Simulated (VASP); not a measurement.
VASP runs on FeAl (space group Pm-3m) share one base input (PBE GGA, plane waves, VASP's PBE PAW potentials (set 64)) and change the settings named in each case.

File POSCAR:
```
FeAl
2.9105820
  1.0000000000   0.0000000000   0.0000000000
  0.0000000000   1.0000000000   0.0000000000
  0.0000000000   0.0000000000   1.0000000000
Al Fe
1 1
Cartesian
  0.5000000000   0.5000000000   0.5000000000
  0.0000000000   0.0000000000   0.0000000000
```

File KPOINTS:
```
Automatic mesh
0
gamma
  11 11 11
0 0 0
```

INCAR:
```
SYSTEM = FeAl
PREC = Accurate
ENCUT = 300
EDIFF = 1E-6
NELM = 100
ALGO = Normal
LREAL = .FALSE.
LASPH = .TRUE.
ISMEAR = 0
SIGMA = 0.1
GGA = PE
LMAXMIX = 4
LWAVE = .FALSE.
LCHARG = .FALSE.
ISIF = 2
```

POTCAR, in this order: Al Fe (PBE.64 set). Program: vasp_std.

```tsv
change	E(σ→0) (eV/atom)	pressure (GPa)	−TS (eV)
base run	-6.2930	-7.05	-0.0166
ENCUT = 120	4.5450	-749.73	-0.0069
ENCUT = 150	-3.7082	-290.03	-0.0108
ENCUT = 180	-5.6560	-108.76	-0.0210
ENCUT = 210	-6.1996	-34.81	-0.0165
ENCUT = 240	-6.2730	-14.13	-0.0163
ENCUT = 270	-6.2881	-8.29	-0.0166
ENCUT = 345	-6.2936	-7.25	-0.0166
ENCUT = 390	-6.2925	-7.32	-0.0166
ENCUT = 450	-6.2924	-7.11	-0.0166
ENCUT = 525	-6.2925	-7.01	-0.0166
ENCUT = 600	-6.2924	-7.04	-0.0166
ISPIN = 2, MAGMOM = 0.0 0.2	-6.2930	-7.11	-0.0166
```
 Energies of different potentials or functionals have different zeros.

Left out are runs that ran out of time, are held back, or changed the cell or the kind of run, fixed moments of cells without a moment, rows past the twelfth, gaps on odd meshes, pressures of charged cells and columns that move by less than the noise.

The structure is a typed FeAl crystal. The cell was not relaxed at this level, its lattice was scaled by up to 2.5 %. All rows but the last are without spin polarisation. The last starts from only 0.2 μB on Fe and ends at the non-magnetic energy, which doesn't show that FeAl is non-magnetic in PBE: its PBE ground state is ferromagnetic, and finding it takes a larger starting moment on Fe.
